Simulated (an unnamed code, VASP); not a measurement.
## Ta2C in VASP and in the unnamed code

```
Ta C
1.0
     3.06392    0.00000    0.00000
    -1.53196    2.65344    0.00000
     0.00000    0.00000    4.87955
Ta C
2 1
Direct
  0.66667 0.33333 0.74799
  0.33333 0.66667 0.25201
  0.00000 0.00000 0.00000
```

Change from the starting cell: volume scaled by 0.96.

Alike in both runs: task single point; functional PBEsol; k mesh 10 × 10 × 6; occupations fermi-dirac, width 0.05 eV; no spin polarisation.

|  | VASP | unnamed code |
| --- | --- | --- |
| version | VASP 6.6.1 | unnamed code |
| potentials or method | VASP PAW PBE potentials, release 64 (Ta_pv, C) | unnamed-code PAW |
| plane-wave cutoff (eV) | 520 | 420 |
| valence electrons in the cell | 26 | 30 |

```csv
,VASP,unnamed code,unnamed code less VASP
gap on the k mesh at the Fermi level (eV),none,none,-
pressure (GPa),9.9,9.2,-0.62
largest component of the traceless stress (GPa),0.31,0.28,-0.025
rms of the force components (eV/Å),0.204,0.180,-0.0242
```

Atom by atom the forces differ by 0.024 eV/Å (rms over components). A gap of «none» marks a metal or a gap that the smearing closes. The two sets of potentials don't hold the same shells in valence.

Caveats: the PAW data sets were made with another functional, which shifts forces and pressure a little (VASP); the PAW data sets come from PBE, with cores solved anew for the run's functional, which leaves a small shift of forces and pressure (unnamed code). The runs have no spin-orbit coupling, so splittings on Ta are missing.

Run times:

- unnamed code: 7.6 s of wall time on 1 thread of an Intel Xeon at 2.3 GHz, started by `dft run input.yaml --threads 1 --pin off --max-ram 3584MiB --backend cpu --events-out ev --progress --plain --runs-dir out`.

Each time is that of a single run on a shared host, so it is rough. A time includes anything else that the run computed. The unnamed code was a development build.
